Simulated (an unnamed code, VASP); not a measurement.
# MgBe2 in two plane-wave programs

Aim: how closely do two programs agree when they are given the same cell, functional and k mesh? The cell is generated by rule, not measured, and may not be a known phase. The cell is taken from a series of runs on this material, whose earlier steps may have relaxed, scaled, displaced or heated it; both programs get it as it stands.

Calculated with the unnamed code; plane waves, with VASP 6.6.1 beside it; PBEsol.

The structure was built from a prototype and need not be the compound's stable phase.

### 1. Starting point

It takes space group I4/mmm (No. 139, tetragonal). Conventional cell: a = 2.774 Å, b = 2.774 Å, c = 9.422 Å, α = 90.00°, β = 90.00°, γ = 90.00°. Nearest to Be lie 8 Be at 2.19 to 2.77 Å and 5 Mg at 2.71 to 2.84 Å. Nearest to Mg lie 10 Be at 2.71 to 2.84 Å and 4 Mg at 2.77 Å. Farther neighbours are not listed.

### 2. VASP: zone-centre phonons, PBEsol

Second derivatives magnify differences that forces hide, and they need a tight electronic threshold.

Lines of VASP's logs that name or quote its potential files are left out.

INCAR

```
SYSTEM = MgBe2
PREC = Accurate
ENCUT = 600
EDIFF = 1E-08
NELM = 120
ISMEAR = 1
SIGMA = 0.15
LREAL = .FALSE.
ALGO = Normal
GGA = PS
NBANDS = 9
LORBIT = 11
LWAVE = .FALSE.
LCHARG = .FALSE.
ISIF = 2
IBRION = 8
LASPH = .TRUE.
GGA_COMPAT = .FALSE.
KPAR = 2
```

POSCAR

```
MgBe2
1.0
   -1.3868309658      1.3868309658      4.7111559481
    1.3868309658     -1.3868309658      4.7111559481
    1.3868309658      1.3868309658     -4.7111559481
Be Mg
2 1
Direct
    0.3015106231      0.3015106231      0.0000000000
    0.6984893769      0.6984893769      0.0000000000
    0.0000000000      0.0000000000      0.0000000000
```

KPOINTS

```
Automatic mesh
0
Gamma
20 20 20
0 0 0
```

The projector-augmented-wave data sets are Be and Mg (PBE family, release 64).

Launch:

```sh
> mpirun -np 2 vasp_std
```

Numbers of over 12 decimals in the logs are rounded to 6 here.

The log of the run:

```text
[banner, memory and clock lines left out]
running    2 mpi-ranks, on    1 nodes
 distrk:  each k-point on    1 cores,    2 groups
 distr:  one band on    1 cores,    1 groups

 POSCAR found type information on POSCAR BeMg
 POSCAR found :  2 types and       3 ions
|                                                                             |
|               ----> ADVICE to this user running VASP <----                  |
|                                                                             |
|     You enforced a specific xc type in the INCAR file but a different       |
|     [... a line on the potential file left out ...]
|     I HOPE YOU KNOW WHAT YOU ARE DOING!                                     |
|                                                                             |

 LDA part: xc-table for (Slater+PW92), standard interpolation
 POSCAR, INCAR and KPOINTS ok, starting setup
 FFT: planning ... GRIDC
 FFT: planning ... GRID_SOFT
 FFT: planning ... GRID
 WAVECAR not read
 entering main loop
       N       E                     dE             d eps       ncg     rms          rms(c)
DAV:   1     0.123785996657E+01    0.12379E+01   -0.27201E+03 11778   0.584E+02
DAV:   2    -0.899901548156E+01   -0.10237E+02   -0.98976E+01 16544   0.748E+01
DAV:   3    -0.921283845294E+01   -0.21382E+00   -0.21124E+00 16016   0.903E+00
DAV:   4    -0.921365243738E+01   -0.81398E-03   -0.81371E-03 15853   0.552E-01
DAV:   5    -0.921365503065E+01   -0.25933E-05   -0.25934E-05 15302   0.269E-02    0.197E+00
DAV:   6    -0.885926641141E+01    0.35439E+00   -0.77424E-01 12448   0.322E+00    0.921E-01
DAV:   7    -0.880522523776E+01    0.54041E-01   -0.20664E-01 15402   0.183E+00    0.343E-01
DAV:   8    -0.880104486059E+01    0.41804E-02   -0.88767E-03 13096   0.590E-01    0.478E-02
DAV:   9    -0.880095786208E+01    0.86999E-04   -0.28166E-04 14783   0.889E-02    0.157E-02
DAV:  10    -0.880095145823E+01    0.64038E-05   -0.29074E-05 14087   0.299E-02    0.216E-03
DAV:  11    -0.880095160453E+01   -0.14630E-06   -0.15267E-06 16286   0.636E-03    0.487E-04
DAV:  12    -0.880095158627E+01    0.18268E-07   -0.11486E-07 13149   0.206E-03    0.649E-05
DAV:  13    -0.880095159218E+01   -0.59138E-08   -0.12146E-09  7790   0.300E-04
   1 F= -.88009516E+01 E0= -.88011875E+01  d E =0.707855E-03
 Linear response reoptimize wavefunctions to high precision
DAV:   1    -0.880095159319E+01   -0.10133E-08   -0.12785E-10 11271   0.964E-05
DAV:   2    -0.880095159320E+01   -0.77875E-11   -0.10882E-11  6630   0.288E-05
 Linear response DOF=           4
 Linear response progress:
  Degree of freedom:   1/  4
       N       E                     dE             d eps       ncg     rms          rms(c)
RMM:   1    -0.796829747591E-02   -0.79683E-02   -0.46188E-03 83040   0.319E-01
RMM:   2    -0.780028343663E-02    0.16801E-03   -0.63862E-05 59940   0.461E-02    0.593E-02
RMM:   3    -0.780212828091E-02   -0.18448E-05   -0.40204E-05 61845   0.309E-02    0.309E-02
RMM:   4    -0.795322034608E-02   -0.15109E-03   -0.43909E-05 59909   0.321E-02    0.213E-03
RMM:   5    -0.795330691824E-02   -0.86572E-07   -0.17263E-07 63729   0.279E-03    0.239E-04
RMM:   6    -0.795326257973E-02    0.44339E-07   -0.19131E-09 62277   0.239E-04    0.685E-05
RMM:   7    -0.795304258506E-02    0.21999E-06   -0.82455E-10 64810   0.598E-05    0.129E-05
RMM:   8    -0.795311045924E-02   -0.67874E-07   -0.80357E-10 64836   0.291E-05    0.264E-06
RMM:   9    -0.795310018590E-02    0.10273E-07   -0.80590E-10 62553   0.178E-05    0.467E-07
RMM:  10    -0.795310361143E-02   -0.34255E-08   -0.81611E-10 48138   0.156E-05    0.551E-08
 first order change of Fermi-energy   0.47943E-06
 force on displaced ion       1 direction 1 :  -5.981  -0.000   0.000
 Linear response progress:
  Degree of freedom:   2/  4
       N       E                     dE             d eps       ncg     rms          rms(c)
RMM:   1    -0.116886212638E-01   -0.11689E-01    0.22704E-02 25882   0.515E-01
RMM:   2    -0.115145201314E-01    0.17410E-03   -0.20380E-04 18180   0.902E-02    0.591E-02
RMM:   3    -0.113117721685E-01    0.20275E-03   -0.21866E-04 18142   0.584E-02    0.196E-02
RMM:   4    -0.113601099764E-01   -0.48338E-04   -0.30822E-05 18830   0.231E-02    0.588E-03
RMM:   5    -0.113685457316E-01   -0.84358E-05   -0.62788E-07 19029   0.488E-03    0.174E-03
RMM:   6    -0.113709708948E-01   -0.24252E-05   -0.67603E-08 19079   0.141E-03    0.197E-04
RMM:   7    -0.113703348531E-01    0.63604E-06   -0.34902E-09 19276   0.223E-04    0.753E-05
RMM:   8    -0.113702799900E-01    0.54863E-07   -0.10486E-09 19608   0.118E-04    0.792E-06
RMM:   9    -0.113702558320E-01    0.24158E-07   -0.82954E-10 19912   0.282E-05    0.299E-06
RMM:  10    -0.113702551234E-01    0.70865E-09   -0.84679E-10 19977   0.207E-05    0.225E-07
 first order change of Fermi-energy  -0.26413E+00
 force on displaced ion       1 direction 3 :   0.000   0.000  -5.350
 Linear response progress:
  Degree of freedom:   3/  4
       N       E                     dE             d eps       ncg     rms          rms(c)
RMM:   1    -0.173301207676E-02   -0.17330E-02   -0.18559E-03 39457   0.260E-01
RMM:   2    -0.173505701437E-02   -0.20449E-05   -0.38907E-05 33191   0.353E-02    0.203E-02
RMM:   3    -0.174236850674E-02   -0.73115E-05   -0.11284E-06 34101   0.783E-03    0.126E-02
RMM:   4    -0.176692416197E-02   -0.24556E-04   -0.18080E-06 33200   0.946E-03    0.835E-04
RMM:   5    -0.176743051727E-02   -0.50636E-06   -0.19398E-08 35160   0.783E-04    0.112E-04
RMM:   6    -0.176734082430E-02    0.89693E-07   -0.56941E-10 34406   0.109E-04    0.410E-05
RMM:   7    -0.176744711961E-02   -0.10630E-06   -0.29126E-10 35626   0.311E-05    0.211E-06
RMM:   8    -0.176745310134E-02   -0.59817E-08   -0.28493E-10 35309   0.126E-05    0.800E-07
 first order change of Fermi-energy   0.14454E-04
 force on displaced ion       3 direction 1 :  -2.781   0.000  -0.000
 Linear response progress:
  Degree of freedom:   4/  4
       N       E                     dE             d eps       ncg     rms          rms(c)
RMM:   1    -0.477030518663E-02   -0.47703E-02    0.22438E-02 26558   0.455E-01
RMM:   2    -0.459154715302E-02    0.17876E-03   -0.12426E-04 18335   0.711E-02    0.531E-02
RMM:   3    -0.443147551298E-02    0.16007E-03   -0.15664E-04 18051   0.520E-02    0.171E-02
RMM:   4    -0.445292091146E-02   -0.21445E-04   -0.13209E-05 18689   0.172E-02    0.642E-03
RMM:   5    -0.445812686550E-02   -0.52060E-05   -0.31002E-07 18457   0.467E-03    0.341E-04
RMM:   6    -0.445853437515E-02   -0.40751E-06   -0.50198E-09 19096   0.377E-04    0.161E-04
RMM:   7    -0.445865573360E-02   -0.12136E-06   -0.10126E-09 18877   0.135E-04    0.133E-05
RMM:   8    -0.445872190092E-02   -0.66167E-07   -0.22672E-10 19621   0.282E-05    0.565E-06
RMM:   9    -0.445871659779E-02    0.53031E-08   -0.21387E-10 19607   0.187E-05    0.634E-07
 first order change of Fermi-energy  -0.73297E-05
 force on displaced ion       3 direction 3 :  -0.000  -0.000  -4.923
 Linear response finished
```

From OUTCAR (step 2):

```text
ion  position               nearest neighbor table
   1  0.302  0.302  0.000-   2 2.19   2 2.19   2 2.19   2 2.19   3 2.71   3 2.71   3 2.71   3 2.71
                             3 2.84
   2  0.698  0.698  0.000-   1 2.19   1 2.19   1 2.19   1 2.19   3 2.71   3 2.71   3 2.71   3 2.71
                             3 2.84
   3  0.000  0.000  0.000-   2 2.71   2 2.71   2 2.71   1 2.71   2 2.71   1 2.71   1 2.71   1 2.71
                             1 2.84   2 2.84

  LATTYP: Found a body centered tetragonal cell.
 ALAT       =     2.7736619316
 C/A-ratio  =     3.3970657306

 Subroutine GETGRP returns: Found 16 space group operations
 (whereof 16 operations were pure point group operations)

The static configuration has the point symmetry D_4h.

 Found    641 irreducible k-points:

   k-points           NKPTS =    641   k-points in BZ     NKDIM =    641   number of bands    NBANDS=      9

   dimension x,y,z NGX =    42 NGY =   42 NGZ =   42
   dimension x,y,z NGXF=    84 NGYF=   84 NGZF=   84

   ENCUT  =  600.0 eV  44.10 Ry    6.64 a.u.  10.19 10.19 10.19*2*pi/ulx,y,z

   NELECT =       6.0000    total number of electrons

 k-points in reciprocal lattice and weights: Automatic mesh
   0.00000000  0.00000000  0.00000000       0.000
   0.05000000  0.00000000 -0.00000000       0.001
   0.10000000  0.00000000  0.00000000       0.001
   0.15000000 -0.00000000  0.00000000       0.001
   0.20000000  0.00000000  0.00000000       0.001
   0.25000000  0.00000000  0.00000000       0.001
   0.30000000 -0.00000000  0.00000000       0.001
   0.35000000  0.00000000  0.00000000       0.001
   0.40000000 -0.00000000  0.00000000       0.001
[...]
-0.45000000 -0.45000000  0.45000000       0.000
   0.50000000  0.50000000  0.50000000       0.000

 average (electrostatic) potential at core
       1 -35.0916       2 -35.0916       3 -36.3340

  Total        0.0430121      0.0430121      0.0121613      0.0000000     -0.0000000      0.0000000
  in kB        1.9013723      1.9013723      0.5375975      0.0000000     -0.0000000      0.0000000
  external PRESSURE =       1.4467807 kB  Pullay stress =       0.0000000 kB

  energy-cutoff  :      600.00
  volume of cell :       36.24
      direct lattice vectors                 reciprocal lattice vectors
    -1.386830966  1.386830966  4.711155948     0.000000000  0.360534205  0.106131065
     1.386830966 -1.386830966  4.711155948     0.360534205  0.000000000  0.106131065
     1.386830966  1.386830966 -4.711155948     0.360534205  0.360534205  0.000000000

 POSITION                                       TOTAL-FORCE (eV/Angst)
 -----------------------------------------------------------------------------------
      0.00000      0.00000      2.84093        -0.000000     -0.000000      0.009415
      0.00000      0.00000      6.58138        -0.000000     -0.000000     -0.009415
      0.00000      0.00000      0.00000         0.000000      0.000000     -0.000000
 -----------------------------------------------------------------------------------
    total drift:                                0.000000     -0.000000      0.000000

 Eigenvectors and eigenvalues of the dynamical matrix
 ----------------------------------------------------

   1 f  =   16.931762 THz   106.385401 2PiTHz  564.782800 cm-1    70.024111 meV
             X         Y         Z           dx          dy          dz
      0.000000  0.000000  2.840927     0.021833   -0.706770    0.000000
      0.000000  0.000000  6.581385    -0.021833    0.706770   -0.000000
      0.000000  0.000000  0.000000    -0.000000    0.000000    0.000000

   2 f  =   16.931762 THz   106.385401 2PiTHz  564.782800 cm-1    70.024111 meV
             X         Y         Z           dx          dy          dz
      0.000000  0.000000  2.840927     0.706770    0.021833   -0.000000
      0.000000  0.000000  6.581385    -0.706770   -0.021833    0.000000
      0.000000  0.000000  0.000000     0.000000    0.000000    0.000000

   3 f  =   14.945259 THz    93.903833 2PiTHz  498.520185 cm-1    61.808598 meV
             X         Y         Z           dx          dy          dz
      0.000000  0.000000  2.840927    -0.000000   -0.000000   -0.707107
      0.000000  0.000000  6.581385    -0.000000   -0.000000    0.707107
      0.000000  0.000000  0.000000    -0.000000    0.000000    0.000000

   4 f  =   10.782448 THz    67.748122 2PiTHz  359.663767 cm-1    44.592604 meV
             X         Y         Z           dx          dy          dz
      0.000000  0.000000  2.840927     0.000000   -0.000000    0.535827
      0.000000  0.000000  6.581385     0.000000   -0.000000    0.535827
      0.000000  0.000000  0.000000     0.000000   -0.000000   -0.652517

   5 f  =    8.103705 THz    50.917083 2PiTHz  270.310515 cm-1    33.514217 meV
             X         Y         Z           dx          dy          dz
      0.000000  0.000000  2.840927     0.000000    0.535803    0.000000
      0.000000  0.000000  6.581385     0.000000    0.535803    0.000000
      0.000000  0.000000  0.000000     0.000000   -0.652557    0.000000

   6 f  =    8.103705 THz    50.917083 2PiTHz  270.310515 cm-1    33.514217 meV
             X         Y         Z           dx          dy          dz
      0.000000  0.000000  2.840927     0.535803    0.000000    0.000000
      0.000000  0.000000  6.581385     0.535803   -0.000000   -0.000000
      0.000000  0.000000  0.000000    -0.652557    0.000000    0.000000

   7 f/i=    0.000033 THz     0.000206 2PiTHz    0.001095 cm-1     0.000136 meV
             X         Y         Z           dx          dy          dz
      0.000000  0.000000  2.840927    -0.200973    0.415361   -0.000000
      0.000000  0.000000  6.581385    -0.200973    0.415361   -0.000000
      0.000000  0.000000  0.000000    -0.330031    0.682092   -0.000000

   8 f/i=    0.000033 THz     0.000206 2PiTHz    0.001095 cm-1     0.000136 meV
             X         Y         Z           dx          dy          dz
      0.000000  0.000000  2.840927    -0.415361   -0.200973    0.000000
      0.000000  0.000000  6.581385    -0.415361   -0.200973    0.000000
      0.000000  0.000000  0.000000    -0.682092   -0.330031    0.000000

   9 f/i=    0.000616 THz     0.003873 2PiTHz    0.020559 cm-1     0.002549 meV
             X         Y         Z           dx          dy          dz
      0.000000  0.000000  2.840927     0.000000    0.000000    0.461399
      0.000000  0.000000  6.581385     0.000000    0.000000    0.461399
      0.000000  0.000000  0.000000     0.000000    0.000000    0.757774

 ELASTIC MODULI CONTR FROM IONIC RELAXATION (kBar)
 Direction    XX          YY          ZZ          XY          YZ          ZX
 --------------------------------------------------------------------------------
 XX          -8.4119     -8.4119    -15.0096      0.0000      0.0000      0.0000
 YY          -8.4119     -8.4119    -15.0096      0.0000      0.0000      0.0000
 ZZ         -15.0096    -15.0096    -26.7820      0.0000      0.0000      0.0000
 XY           0.0000      0.0000      0.0000      0.0000      0.0000      0.0000
 YZ           0.0000      0.0000      0.0000      0.0000    -64.7591      0.0000
 ZX           0.0000      0.0000      0.0000      0.0000      0.0000    -65.5721
 --------------------------------------------------------------------------------
```

Energies printed during the response cycles are not total energies of the cell. The PAW data sets were made with PBE, which is usual practice but a small mismatch for other functionals.

(Continued in part 2 of 2.)

[Lines on the potential files, build, host, timing and source positions are cut from VASP's logs without a mark.]

[Logs are printed without paths, hosts, clocks, repeated set-up lines and the standing remarks that a program may print on its own settings, such as how far it seeks lower states.]

[Hosts, paths, dates, database ids (printed as entryN), source tags and the programs' standing remarks are cut or masked in the printed files.]

[VASP runs that did not converge can be left out without a line of their own.]
